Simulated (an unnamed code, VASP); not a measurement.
**Ni35Sn (Ni wire along [110], 4 atoms a period) in two plane-wave programs**

One calculation is typed for both programs; each brings its own data sets. How far apart do they land? Of the first pair: The structure shown is the start of the unnamed-code relaxation below; VASP solves that cell, so the two are compared at the walk's first step.

Method: plane waves, with VASP 6.6.1 beside it; PBE, in the unnamed code.

## 1. The starting structure

The cell holds 36 atoms: 35 Ni and 1 Sn. Cell: a = 10.320 Å, b = 9.289 Å, c = 21.362 Å, α = 90.0°, β = 90.0°, γ = 90.0°. Vacuum lies along a and b. The structure's axis is c.

## 2. The unnamed code: relaxation, PBE

The unnamed code runs on its default PAW (the set named soft_2) files.

The two programs are compared at the cell with which this relaxation starts, whose forces are those of its first step.

input.yaml reads:

```yaml
crystal:
  lattice:
    - [10.32, 0.0, 0.0]
    - [0.0, 9.289, 0.0]
    - [0.0, 0.0, 21.3622705378]
  atoms:
    - { symbol: Ni, position: [0.332306556, 0.5, 0.0], spin: 0.81 }
    - { symbol: Ni, position: [0.667693444, 0.5, 0.0], spin: 0.81 }
    - { symbol: Ni, position: [0.5, 0.375663949, 0.055555556], spin: 0.87 }
    - { symbol: Ni, position: [0.5, 0.624336051, 0.055555556], spin: 0.87 }
    - { symbol: Ni, position: [0.332306556, 0.5, 0.111111111], spin: 0.81 }
    - { symbol: Ni, position: [0.667693444, 0.5, 0.111111111], spin: 0.81 }
    - { symbol: Ni, position: [0.5, 0.375663949, 0.166666667], spin: 0.87 }
    - { symbol: Ni, position: [0.5, 0.624336051, 0.166666667], spin: 0.87 }
    - { symbol: Ni, position: [0.332306556, 0.5, 0.222222222], spin: 0.81 }
    - { symbol: Ni, position: [0.667693444, 0.5, 0.222222222], spin: 0.81 }
    - { symbol: Ni, position: [0.5, 0.375663949, 0.277777778], spin: 0.87 }
    - { symbol: Ni, position: [0.5, 0.624336051, 0.277777778], spin: 0.87 }
    - { symbol: Ni, position: [0.332306556, 0.5, 0.333333333], spin: 0.81 }
    - { symbol: Ni, position: [0.667693444, 0.5, 0.333333333], spin: 0.81 }
    - { symbol: Ni, position: [0.5, 0.375663949, 0.388888889], spin: 0.87 }
    - { symbol: Ni, position: [0.5, 0.624336051, 0.388888889], spin: 0.87 }
    - { symbol: Ni, position: [0.332306556, 0.5, 0.444444444], spin: 0.81 }
    - { symbol: Ni, position: [0.667693444, 0.5, 0.444444444], spin: 0.81 }
    - { symbol: Sn, position: [0.5, 0.375663949, 0.5], spin: 0.3 }
    - { symbol: Ni, position: [0.5, 0.624336051, 0.5], spin: 0.87 }
    - { symbol: Ni, position: [0.332306556, 0.5, 0.555555556], spin: 0.81 }
    - { symbol: Ni, position: [0.667693444, 0.5, 0.555555556], spin: 0.81 }
    - { symbol: Ni, position: [0.5, 0.375663949, 0.611111111], spin: 0.87 }
    - { symbol: Ni, position: [0.5, 0.624336051, 0.611111111], spin: 0.87 }
    - { symbol: Ni, position: [0.332306556, 0.5, 0.666666667], spin: 0.81 }
    - { symbol: Ni, position: [0.667693444, 0.5, 0.666666667], spin: 0.81 }
    - { symbol: Ni, position: [0.5, 0.375663949, 0.722222222], spin: 0.87 }
    - { symbol: Ni, position: [0.5, 0.624336051, 0.722222222], spin: 0.87 }
    - { symbol: Ni, position: [0.332306556, 0.5, 0.777777778], spin: 0.81 }
    - { symbol: Ni, position: [0.667693444, 0.5, 0.777777778], spin: 0.81 }
    - { symbol: Ni, position: [0.5, 0.375663949, 0.833333333], spin: 0.87 }
    - { symbol: Ni, position: [0.5, 0.624336051, 0.833333333], spin: 0.87 }
    - { symbol: Ni, position: [0.332306556, 0.5, 0.888888889], spin: 0.81 }
    - { symbol: Ni, position: [0.667693444, 0.5, 0.888888889], spin: 0.81 }
    - { symbol: Ni, position: [0.5, 0.375663949, 0.944444444], spin: 0.87 }
    - { symbol: Ni, position: [0.5, 0.624336051, 0.944444444], spin: 0.87 }
magnetization:
  spin_polarized: true
kpoints:
  mp_grid: { grid: [1, 1, 2] }
scf:
  occupations: { method: fermi_dirac, width: 0.1 }
hamiltonian:
  xc: pbe
relax:
  constraints:
    - { sites: [0, 1, 2, 3, 4, 5, 6, 7, 8, 9, 10, 11, 24, 25, 26, 27, 28, 29, 30, 31, 32, 33, 34, 35] }
  f_tol: 0.06
  max_steps: 35
basis:
  ecutwfc: "350 eV"
```

Run with:

```
$ dft run input.yaml --threads 4 --pin off --max-ram 16384MiB --backend cpu --events-out ev --progress --plain --runs-dir out
```

Numbers of over 12 decimals in the logs are rounded to 6 here.

What it wrote:

```text
Warning: basis.ecutwfc = 350 eV is below the records' recommended 420 eV, and the density's cutoff is lower with it unless basis.ecutrho_ratio is high enough to keep the records' density cutoff: compare with a run at a higher cutoff
Warning: crystal.symmetry: narrowed to the stabiliser of the relax constraints — unitary ops 4 → 2; lowered at sites 12, 13, 24, 25 (the operations that carried what is held of a site onto what its image site leaves free; the constrained walk keeps no symmetry that its constraints do not admit)
Engine: dft, aarch64-unknown-linux-gnu
Pseudopotentials: kind: paw
Pseudopotential: Ni, paw, valence charge 18, recommended cutoff 420 eV (normal), Ni.paw
Pseudopotential: Sn, paw, valence charge 14, recommended cutoff 420 eV (normal), Sn.paw
Functional definition: PBE
  parameter kappa = 0.804
  parameter beta = 0.066725
  exchange = pbe_x(kappa = kappa, mu = beta*pi^2/3)
  correlation = pbe_c(beta = beta)
Crystal: 36 atoms, lattice volume = 2047.840 Å³
Basis set: ecut = 350 eV, 30423 PW (Γ), exchange–correlation on 128×120×270 points (8 copies of the dense FFT grid, shifted against one another)
Bands: 405, of which v1, the nominal top of the filled ones, is band 322 counted from 1 (321 counted from 0)
Symmetry: 2 space group operations
k-points: 2
Non-local potential: Ni, projectors of the file, l = 0: 3, l = 1: 2, l = 2: 3, l = 3: 1
Non-local potential: Sn, projectors of the file, l = 0: 2, l = 1: 2, l = 2: 2, l = 3: 2
PAW form: soft (Blöchl's): semilocal exchange-correlation on the pseudo side does not see the compensation charge
PAW one-centre angular grid: Ni, 590 points (default); XC on 64 Gauss nodes
PAW one-centre angular grid: Sn, 590 points (default); XC on 64 Gauss nodes
Initial density: superposition of atomic densities (neutral atoms: chi_scale 0, normalization atom)
Starting moments: Σ|m| = 29.67 μB on 36 of 36 sites
Initial wavefunctions: pseudopotential atomic-orbital guess
Functional: x = pbe(κ = 0.804, μ = 0.219515), c = pbe(β = 0.066725)
SCF iter   1: F=—  HF=-210324.331587 eV  |F-HF|=—  |Δ(HF+E_count)|=         —  Δρ=2.15e-2 (↑2.15e-2 ↓1.76e-2)  dr2=6.87e1  dr2_m=1.66e0  M=29.406 μB ∫|m|=30.774 μB  β_m=0.30  ethr=3.10e-3  ⟨swp⟩=8.5  Hψ=7750  notcnv=0  defer=38
Mixer restart at iter 1: flushing history
preconditioner: auto → LDOS  [metal: Δε(μ)=0.003 eV  Ē_g=6.369 eV  σ=0.100 eV  W_gap=0.01  n_scr=390 (ndim 8)  ℏωp=15.7 eV  f_vac=0.656  D(μ)=83.44/eV (n_scr^D=670)]
spin=Collinear: LDOS preconditioning applied to the charge; magnetization (m = ρ↑ − ρ↓) channel mixes plain (no charge-response kernel on spin).
SCF iter   2: F=—  HF=-210335.220598 eV  |F-HF|=—  |Δ(HF+E_count)|=    1.09e1  Δρ=1.70e-2 (↑1.70e-2 ↓1.07e-2)  dr2=1.81e1  dr2_m=9.35e-1  M=29.036 μB ∫|m|=30.991 μB  β_m=0.42  ethr=3.10e-3  ⟨swp⟩=3.0  Hψ=2864  notcnv=0  defer=152
SCF iter   3: F=—  HF=-210359.299467 eV  |F-HF|=—  |Δ(HF+E_count)|=    2.41e1  Δρ=5.98e-3 (↑3.80e-3 ↓5.98e-3)  dr2=8.97e-1  dr2_m=2.89e-1  M=28.720 μB ∫|m|=31.500 μB  β_m=0.47  ethr=2.81e-3  ⟨swp⟩=3.0  Hψ=2722  notcnv=0  defer=163
SCF iter   4: F=—  HF=-210365.496442 eV  |F-HF|=—  |Δ(HF+E_count)|=    6.20e0  Δρ=5.40e-3 (↑4.27e-3 ↓5.40e-3)  dr2=1.23e0  dr2_m=8.09e-2  M=27.793 μB ∫|m|=30.891 μB  β_m=0.64  ethr=1.39e-4  ⟨swp⟩=2.0  Hψ=2630  notcnv=0  defer=165
SCF iter   5: F=—  HF=-210368.254420 eV  |F-HF|=—  |Δ(HF+E_count)|=    2.76e0  Δρ=2.87e-3 (↑1.57e-3 ↓2.87e-3)  dr2=7.62e-2  dr2_m=7.93e-2  M=27.021 μB ∫|m|=30.392 μB  β_m=0.82  ethr=1.39e-4  ⟨swp⟩=2.2  Hψ=2494  notcnv=0  defer=165
SCF iter   6: F=—  HF=-210368.381617 eV  |F-HF|=—  |Δ(HF+E_count)|=         —  Δρ=3.73e-3 (↑1.04e-3 ↓3.73e-3)  dr2=1.49e-1  dr2_m=8.88e-2  M=26.324 μB ∫|m|=29.499 μB  β_m=0.82  ethr=1.18e-5  ⟨swp⟩=2.5  Hψ=2849  notcnv=0  defer=164
SCF iter   7: F=—  HF=-210368.374550 eV  |F-HF|=—  |Δ(HF+E_count)|=   7.07e-3  Δρ=7.68e-4 (↑3.42e-4 ↓7.68e-4)  dr2=1.42e-2  dr2_m=1.72e-3  M=26.291 μB ∫|m|=29.358 μB  β_m=0.84  ethr=1.18e-5  ⟨swp⟩=2.0  Hψ=2399  notcnv=0  defer=164
SCF iter   8: F=—  HF=-210368.376449 eV  |F-HF|=—  |Δ(HF+E_count)|=   1.90e-3  Δρ=5.34e-4 (↑2.85e-4 ↓5.34e-4)  dr2=7.37e-3  dr2_m=4.32e-4  M=26.306 μB ∫|m|=29.339 μB  β_m=0.64  ethr=2.21e-6  ⟨swp⟩=2.0  Hψ=2589  notcnv=0  defer=164
SCF iter   9: F=—  HF=-210368.374393 eV  |F-HF|=—  |Δ(HF+E_count)|=   2.06e-3  Δρ=9.81e-5 (↑9.81e-5 ↓8.10e-5)  dr2=3.13e-4  dr2_m=3.31e-5  M=26.296 μB ∫|m|=29.327 μB  β_m=0.59  ethr=1.14e-6  ⟨swp⟩=2.0  Hψ=2393  notcnv=0  defer=164
SCF iter  10: F=—  HF=-210368.374393 eV  |F-HF|=—  |Δ(HF+E_count)|=   1.92e-7  Δρ=5.56e-5 (↑3.48e-5 ↓5.56e-5)  dr2=3.62e-5  dr2_m=2.85e-5  M=26.302 μB ∫|m|=29.325 μB  β_m=0.79  ethr=4.86e-8  ⟨swp⟩=3.0  Hψ=2689  notcnv=0  defer=164
[...]
SCF iter   5: F=—  HF=-210369.565438 eV  |F-HF|=—  |Δ(HF+E_count)|=   1.64e-4  Δρ=5.17e-5 (↑5.17e-5 ↓4.03e-5)  dr2=4.89e-5  dr2_m=2.42e-5  M=26.721 μB ∫|m|=29.913 μB  β_m=0.63  ethr=3.50e-8  ⟨swp⟩=2.0  Hψ=2925  notcnv=0  defer=162
SCF iter   6: F=—  HF=-210369.565232 eV  |F-HF|=—  |Δ(HF+E_count)|=   2.06e-4  Δρ=3.18e-5 (↑2.90e-5 ↓3.18e-5)  dr2=3.08e-5  dr2_m=9.99e-6  M=26.722 μB ∫|m|=29.915 μB  β_m=0.67  ethr=7.59e-9  ⟨swp⟩=3.0  Hψ=3645  notcnv=0  defer=160
[...]
SCF 5 converged in 11 iterations: F = -210369.565235 eV  dr2 = 5.11e-8
  greatest PAW one-centre occupation: 1.002 electrons in one spin orbital (limit 2), on the Ni atom at site 9 (counted from 0), in its partial waves of l = 1
relax step   5: F+E_penalty+E_count = -210369.56523476 eV  Δ(F+E_penalty+E_count) = -7.597e-3 eV  max|allowed force component| = 1.921e-2 eV/Å  Δτ_max = 0.0748 Å  (11 SCF iters, accepted)
SCF converged after 11 iterations
Magnetization: 26.7225 μB (335.3613 up, 308.6387 down)
Absolute magnetization: 29.9373 μB (∫|ρ↑−ρ↓|, with the PAW one-centre terms)
Spin contamination: 0.4272 ħ² per cell (⟨S²⟩ above its minimum at these occupations)
Per-site moments (μB) at R_I (Å): [(0.794890, 0.979104), (0.794890, 0.979104), (0.849694, 0.952840), (0.851829, 0.952840), (0.799162, 0.979104), (0.799162, 0.979104), (0.856380, 0.952840), (0.850803, 0.952840), (0.795315, 0.979104), (0.795315, 0.979104), (0.844964, 0.952840), (0.841813, 0.952840), (0.777692, 0.979810), (0.777692, 0.979810), (0.613162, 0.959500), (0.773671, 0.974793), (0.658153, 0.968941), (0.658153,  [...]
Free energy (F): -210369.565235 eV
Harris-Foulkes:  -210369.565235 eV  (|F-HF|=4.80e-8)
Internal energy: -210367.375324 eV  (E = F + TS)
E sigma→0 (E₀):  -210368.470279 eV
Entropy (-TS):   -2.189911 eV (-60.831 meV/atom)
Fermi energy:    0.008437 eV
--- Per-component energies (eV) ---
  E_band       = -21415.664007
  E_kinetic    = 10053.573510
  E_local      = -417918.812464  (includes V_loc(G=0)·N_el)
  E_nonlocal   = 22434.714552
  E_hartree    = 193459.855749
  E_xc         = -3281.729643
  E_vxc        = -3827.225794  (∫ρ·V_xc dr)
  E_paw        = -61357.724513  (= ΣΔE_a)
  E_vpaw       = -19077.651042  (= ΣTr[D̂ρ^β])
  E_aug_tail   = 0.011629  (compensation charges beyond the density's cutoff)
  E_ewald      = 46242.735856
  E_smearing   = -2.189911  (= −TS)
  E_closure    = -0.000000  (closes the sum)
  Σ components = -210369.565235   (vs F -210369.565235, Δ=0.00e0)
--- Forces (eV/Å), atoms counted from 1 ---
  atom   1  Ni     0.01870640     0.00637743    -0.00009980
  atom   2  Ni    -0.01870640     0.00637743    -0.00009980
  atom   3  Ni     0.00000000    -0.09940767     0.00652708
  atom   4  Ni     0.00000000     0.10237314     0.00072613
  atom   5  Ni     0.01462364    -0.00108287     0.00545138
  atom   6  Ni    -0.01462364    -0.00108287     0.00545138
  atom   7  Ni     0.00000000    -0.10692871     0.01952579
  atom   8  Ni     0.00000000     0.11308495    -0.00922529
  atom   9  Ni     0.00393548     0.00009637    -0.01242493
  atom  10  Ni    -0.00393548     0.00009637    -0.01242493
  atom  11  Ni     0.00000000    -0.11686632    -0.22933731
  atom  12  Ni     0.00000000     0.12445391    -0.02228418
  atom  13  Ni     0.00132626    -0.00164992    -0.00345939
  atom  14  Ni    -0.00132626    -0.00164992    -0.00345939
  atom  15  Ni     0.00000000    -0.01100720     0.01501380
  atom  16  Ni     0.00000000     0.00222651     0.00165933
  atom  17  Ni     0.00459328    -0.00403233     0.00955087
  atom  18  Ni    -0.00459328    -0.00403233     0.00955087
  atom  19  Sn     0.00000000     0.00397825     0.00105593
  atom  20  Ni     0.00000000    -0.00517031     0.00008437
  atom  21  Ni     0.00589100    -0.00364311    -0.01074346
  atom  22  Ni    -0.00589100    -0.00364311    -0.01074346
  atom  23  Ni     0.00000000    -0.00873379    -0.01921373
  atom  24  Ni     0.00000000     0.00208200    -0.00495350
[...]
atom  29  Ni     0.00465529    -0.00014083     0.01616377
  atom  30  Ni    -0.00465529    -0.00014083     0.01616377
  atom  31  Ni     0.00000000    -0.10720759    -0.01941500
  atom  32  Ni     0.00000000     0.11312739     0.00947035
  atom  33  Ni     0.01467311    -0.00101291    -0.00517145
  atom  34  Ni    -0.01467311    -0.00101291    -0.00517145
  atom  35  Ni     0.00000000    -0.09934597    -0.00610192
  atom  36  Ni     0.00000000     0.10227240    -0.00049245
  max |Σ_I F_I| component: 5.18e-5 eV/Å
--- Relaxed structure (5 steps of the walk, 5 accepted, 0 SCFs on fresh bases) ---
  F+E_penalty+E_count = -210369.56523476 eV   max|allowed force component| = 1.921e-2 eV/Å
  atoms:
    - { symbol: Ni, position: [0.332307, 0.5, 0.0] }
    - { symbol: Ni, position: [0.667693, 0.5, 0.0] }
    - { symbol: Ni, position: [0.5, 0.375663949, 0.055556] }
    - { symbol: Ni, position: [0.5, 0.624336, 0.055556] }
    - { symbol: Ni, position: [0.332307, 0.5, 0.111111111] }
    - { symbol: Ni, position: [0.667693, 0.5, 0.111111111] }
    - { symbol: Ni, position: [0.5, 0.375663949, 0.166667] }
    - { symbol: Ni, position: [0.5, 0.624336, 0.166667] }
    - { symbol: Ni, position: [0.332307, 0.5, 0.222222222] }
    - { symbol: Ni, position: [0.667693, 0.5, 0.222222222] }
    - { symbol: Ni, position: [0.5, 0.375663949, 0.277777778] }
    - { symbol: Ni, position: [0.5, 0.624336, 0.277777778] }
    - { symbol: Ni, position: [0.332989, 0.499645, 0.333413] }
    - { symbol: Ni, position: [0.667011, 0.499645, 0.333413] }
    - { symbol: Ni, position: [0.5, 0.370152, 0.386638] }
    - { symbol: Ni, position: [0.5, 0.624625, 0.388400] }
    - { symbol: Ni, position: [0.336511, 0.492801, 0.445017] }
    - { symbol: Ni, position: [0.663489, 0.492801, 0.445017] }
    - { symbol: Sn, position: [0.5, 0.304748, 0.500097] }
    - { symbol: Ni, position: [0.5, 0.614988, 0.500062] }
    - { symbol: Ni, position: [0.336401, 0.492942, 0.555097] }
    - { symbol: Ni, position: [0.663599, 0.492942, 0.555097] }
    - { symbol: Ni, position: [0.5, 0.370598, 0.613520] }
    - { symbol: Ni, position: [0.5, 0.624637, 0.611730] }
    - { symbol: Ni, position: [0.332307, 0.5, 0.666666667] }
[...]
- { symbol: Ni, position: [0.332307, 0.5, 0.777778] }
    - { symbol: Ni, position: [0.667693, 0.5, 0.777778] }
    - { symbol: Ni, position: [0.5, 0.375663949, 0.833333] }
    - { symbol: Ni, position: [0.5, 0.624336, 0.833333] }
    - { symbol: Ni, position: [0.332307, 0.5, 0.888889] }
    - { symbol: Ni, position: [0.667693, 0.5, 0.888889] }
    - { symbol: Ni, position: [0.5, 0.375663949, 0.944444] }
    - { symbol: Ni, position: [0.5, 0.624336, 0.944444] }
```

Wall time 7.9 min (4 threads of Arm Neoverse V1, shared host); peak memory 8.3 GiB.

[end of part 1 of 2]

[Lines on the potential files, build, host, timing and source positions are cut from VASP's logs without a mark.]

[Logs are printed without paths, hosts, clocks, repeated set-up lines and the standing remarks that a program may print on its own settings, such as how far it seeks lower states.]

[Hosts, paths, dates, database ids (printed as entryN), source tags and the programs' standing remarks are cut or masked in the printed files.]

[VASP runs that did not converge can be left out without a line of their own.]
